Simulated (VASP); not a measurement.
Method: r2SCAN meta-GGA, VASP's PBE PAW potentials (set 64) (plane waves; VASP).

Input for VASP

**INCAR**
```
! general
SYSTEM  = BaGaSiH
PREC    = Accurate
ENCUT   = 530   ! plane-wave cut-off (eV)
LREAL   = F   ! projection in real space or not
LASPH   = T

! electronic loop
EDIFF   = 1E-7   ! SCF stop (eV)
NELM    = 100
ALGO    = Normal   ! blocked Davidson
LMAXMIX = 4
LMIXTAU = T

! smearing
ISMEAR  = 0   ! Gaussian
SIGMA   = 0.05   ! width (eV)

! functional
METAGGA = R2SCAN

! ions
IBRION  = 6   ! finite differences
NSW     = 1   ! most ionic steps
ISIF    = 3   ! ions, shape and volume
POTIM   = 0.015   ! step
NFREE   = 2

! output
LWAVE   = F
LCHARG  = F
```

### POSCAR
```
BaGaSiH
1
    4.2799735402     0.0000000000     0.0000000000
   -2.1399867701     3.7065662575     0.0000000000
    0.0000000000     0.0000000000     5.2520513987
Ba Ga Si H
1 1 1 1
Direct
  0.0000000000   0.0000000000   0.0005307386
  0.6666670000   0.3333330000   0.5424846869
  0.3333330000   0.6666670000   0.4587662159
  0.6666670000   0.3333330000   0.8719183585
```

**KPOINTS**
```
Automatic mesh
0
Gamma
6 6 4
0 0 0
```

POTCAR, in this order: Ba_sv Ga_d Si H (PBE.64 set). Program: vasp_std.

What VASP printed:

File OSZICAR:
```
       N       E                     dE             d eps       ncg     rms          rms(c)
DAV:   1     0.158246272884E+03    0.15825E+03   -0.13718E+04   864   0.193E+03
DAV:   2    -0.392225746916E+02   -0.19747E+03   -0.19268E+03  1004   0.392E+02
DAV:   3    -0.561336525307E+02   -0.16911E+02   -0.16078E+02   972   0.107E+02
DAV:   4    -0.569025110244E+02   -0.76886E+00   -0.76667E+00  1392   0.201E+01
DAV:   5    -0.569106792677E+02   -0.81682E-02   -0.81623E-02  1076   0.195E+00    0.645E+00
DAV:   6    -0.531344665273E+02    0.37762E+01   -0.16682E+00  1418   0.163E+01    0.377E+00
DAV:   7    -0.510232978383E+02    0.21112E+01   -0.13742E+00   940   0.103E+01    0.127E+00
DAV:   8    -0.516717948622E+02   -0.64850E+00   -0.11773E+00   920   0.845E+00    0.764E-01
DAV:   9    -0.520883732231E+02   -0.41658E+00   -0.40548E-01   902   0.489E+00    0.500E-01
DAV:  10    -0.521021249689E+02   -0.13752E-01   -0.43774E-02   968   0.160E+00    0.315E-01
DAV:  11    -0.520962612293E+02    0.58637E-02   -0.18122E-02   934   0.106E+00    0.785E-02
DAV:  12    -0.521088354155E+02   -0.12574E-01   -0.10405E-02   918   0.857E-01    0.400E-02
DAV:  13    -0.521088359367E+02   -0.52117E-06   -0.44388E-04  1330   0.169E-01    0.206E-02
DAV:  14    -0.521088236793E+02    0.12257E-04   -0.27182E-04   950   0.160E-01    0.609E-03
DAV:  15    -0.521088828431E+02   -0.59164E-04   -0.13183E-04   934   0.117E-01    0.272E-03
DAV:  16    -0.521088895498E+02   -0.67067E-05   -0.13755E-05   978   0.351E-02    0.222E-03
DAV:  17    -0.521088883895E+02    0.11602E-05   -0.10493E-06  1238   0.886E-03    0.816E-04
DAV:  18    -0.521088899623E+02   -0.15727E-05   -0.77237E-07   940   0.888E-03    0.325E-04
DAV:  19    -0.521088897822E+02    0.18010E-06   -0.11953E-07   792   0.338E-03    0.212E-04
DAV:  20    -0.521088900543E+02   -0.27213E-06   -0.41838E-08   562   0.196E-03    0.660E-05
DAV:  21    -0.521088900562E+02   -0.19372E-08   -0.55706E-09   494   0.738E-04
   1 F= -.52108890E+02 E0= -.52108890E+02  d E =-.906170E-14
 Found     8 degrees of freedom:
 Adding 6 more for cell shape distortion
```

### OUTCAR
```
------------------------ aborting loop because EDIFF is reached ----------------------------------------
  FORCE on cell =-STRESS in cart. coord.  units (eV):
  Direction    XX          YY          ZZ          XY          YZ          ZX
  --------------------------------------------------------------------------------------
  Total        0.1003399      0.1003399      0.1543303      0.0000000     -0.0000000      0.0000000
  in kB        1.9294895      1.9294900      2.9676997      0.0000000     -0.0000000      0.0000000
  external PRESSURE =       2.2755597 kB  Pullay stress =       0.0000000 kB
  volume of cell :       83.32
      direct lattice vectors                 reciprocal lattice vectors
     4.279973540  0.000000000  0.000000000     0.233646304  0.134895740  0.000000000
    -2.139986770  3.706566258  0.000000000     0.000000000  0.269791481  0.000000000
     0.000000000  0.000000000  5.252051399     0.000000000  0.000000000  0.190401792
 POSITION                                       TOTAL-FORCE (eV/Angst)
 -----------------------------------------------------------------------------------
      0.00000      0.00000      0.00279         0.000000      0.000000      0.011557
      2.13999      1.23552      2.84916        -0.000000     -0.000000     -0.010282
     -0.00000      2.47105      2.40946         0.000000      0.000000      0.003412
      2.13999      1.23552      4.57936         0.000000      0.000000     -0.004686
 -----------------------------------------------------------------------------------
    total drift:                               -0.000972      0.000558     -0.004138
  FREE ENERGIE OF THE ION-ELECTRON SYSTEM (eV)
  ---------------------------------------------------
  free  energy   TOTEN  =       -52.1088900562 eV

  energy  without entropy=      -52.1088900562  energy(sigma->0) =      -52.10889006
```
(Selected blocks of OUTCAR.)

**stdout**
```
...
DAV:   6    -0.531344665273E+02    0.37762E+01   -0.16682E+00  1418   0.163E+01    0.377E+00
DAV:   7    -0.510232978383E+02    0.21112E+01   -0.13742E+00   940   0.103E+01    0.127E+00
DAV:   8    -0.516717948622E+02   -0.64850E+00   -0.11773E+00   920   0.845E+00    0.764E-01
DAV:   9    -0.520883732231E+02   -0.41658E+00   -0.40548E-01   902   0.489E+00    0.500E-01
DAV:  10    -0.521021249689E+02   -0.13752E-01   -0.43774E-02   968   0.160E+00    0.315E-01
DAV:  11    -0.520962612293E+02    0.58637E-02   -0.18122E-02   934   0.106E+00    0.785E-02
DAV:  12    -0.521088354155E+02   -0.12574E-01   -0.10405E-02   918   0.857E-01    0.400E-02
DAV:  13    -0.521088359367E+02   -0.52117E-06   -0.44388E-04  1330   0.169E-01    0.206E-02
DAV:  14    -0.521088236793E+02    0.12257E-04   -0.27182E-04   950   0.160E-01    0.609E-03
DAV:  15    -0.521088828431E+02   -0.59164E-04   -0.13183E-04   934   0.117E-01    0.272E-03
DAV:  16    -0.521088895498E+02   -0.67067E-05   -0.13755E-05   978   0.351E-02    0.222E-03
DAV:  17    -0.521088883895E+02    0.11602E-05   -0.10493E-06  1238   0.886E-03    0.816E-04
DAV:  18    -0.521088899623E+02   -0.15727E-05   -0.77237E-07   940   0.888E-03    0.325E-04
DAV:  19    -0.521088897822E+02    0.18010E-06   -0.11953E-07   792   0.338E-03    0.212E-04
DAV:  20    -0.521088900543E+02   -0.27213E-06   -0.41838E-08   562   0.196E-03    0.660E-05
DAV:  21    -0.521088900562E+02   -0.19372E-08   -0.55706E-09   494   0.738E-04
   1 F= -.52108890E+02 E0= -.52108890E+02  d E =-.906170E-14
 Found     8 degrees of freedom:
 Adding 6 more for cell shape distortion
 Finite differences POTIM= 0.01500 DOF=  14

 -----------------------------------------------------------------------------
|                                                                             |
|     EEEEEEE  RRRRRR   RRRRRR   OOOOOOO  RRRRRR      ###     ###     ###     |
|     E        R     R  R     R  O     O  R     R     ###     ###     ###     |
|     E        R     R  R     R  O     O  R     R     ###     ###     ###     |
|     EEEEE    RRRRRR   RRRRRR   O     O  RRRRRR       #       #       #      |
|     E        R   R    R   R    O     O  R   R                               |
|     E        R    R   R    R   O     O  R    R      ###     ###     ###     |
|     EEEEEEE  R     R  R     R  OOOOOOO  R     R     ###     ###     ###     |
|                                                                             |
|     RE_READ_KPOINTS: the new IBZ does not contain all k-points of the       |
|     original IBZ.                                                           |
|                                                                             |
|     ... try setting KBLOWUP=.FALSE.                                         |
|     ... as a last resort: switch off symmetry                               |
|                                                                             |
|       ---->  I REFUSE TO CONTINUE WITH THIS SICK JOB ... BYE!!! <----       |
|                                                                             |
 -----------------------------------------------------------------------------
```

VASP stops with an error: RE_READ_KPOINTS: the new IBZ does not contain all k-points of the original IBZ. ... try setting KBLOWUP=.FALSE. ... as a last resort: switch off symmetry ----> I REFUSE TO CONTINUE WITH THIS SICK JOB ... BYE!!! <----

The structure comes from a computed database's BaGaSiH entry (P3m1); how it stands against other phases isn't given here. It was relaxed first.
